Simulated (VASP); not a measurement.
VASP runs on FeO (space group Fm-3m) share one base input (PBE GGA, plane waves, VASP's PBE PAW potentials (set 64)) and change the settings named in each case.

File KPOINTS:
```
Automatic mesh
0
Gamma
7 7 7
0 0 0
```

### INCAR
```
# general
SYSTEM  = FeO
PREC    = Accurate
ENCUT   = 400
LREAL   = .FALSE.
LASPH   = .TRUE.

# electronic loop
EDIFF   = 1E-6
NELM    = 100
ALGO    = Normal
LMAXMIX = 4

# smearing
ISMEAR  = -1
SIGMA   = 0.02

# functional
GGA     = PE

# spin
ISPIN   = 2
MAGMOM  = 4.0 -4.0 2*0.0

# ions
ISIF    = 2

# output
LWAVE   = .FALSE.
LCHARG  = .FALSE.
LORBIT  = 11
```

### POSCAR
```
FeO
4.3438560
  1.0000000000   0.5000000000   0.5000000000
  0.5000000000   1.0000000000   0.5000000000
  0.5000000000   0.5000000000   1.0000000000
Fe O
2 2
Cartesian
  0.0000000000   0.0000000000   0.0000000000
  1.0000000000   1.0000000000   1.0000000000
  0.5000000000   0.5000000000   0.5000000000
  1.5000000000   1.5000000000   1.5000000000
```

POTCAR, in this order: Fe O (PBE.64 set). Program: vasp_std.

```tsv
change	E(σ→0) (eV/atom)	pressure (GPa)	−TS (eV)
base run	-7.4553	-10.80	-0.0062
GGA removed, POTCAR Fe O (LDA.64 set)	-8.1836	?	-0.0051
KPOINTS 3×3×3 Γ-centred mesh	-7.4718	-12.02	-0.0027
LDAU = .TRUE., LDAUJ = 0 0, LDAUL = 2 -1, LDAUTYPE = 2, LDAUU = 8.0 0	-5.7875	-7.61	-0.0030
```

Problem. Complete the blank.

Solution. 
- GGA removed, POTCAR Fe O (LDA.64 set), pressure (GPa): -26.23

Energies of different potentials or functionals have different zeros.  At 400 eV the pressure can carry a Pulay error.

Left out are runs that ran out of time, are held back, or changed the cell or the kind of run, fixed moments of cells without a moment, rows past the twelfth, gaps on odd meshes, pressures of charged cells and columns that move by less than the noise.

The structure is a typed FeO crystal. The cell was not relaxed at this level, its lattice was scaled by up to 2.5 %. The spin order is the one that the start imposed; others were not tried in this run. The run with U = 8 eV ended in a metallic state, though real FeO is an insulator. An insulating state with other d occupations may lie lower, so that row's energy and pressure belong to the metallic state only.
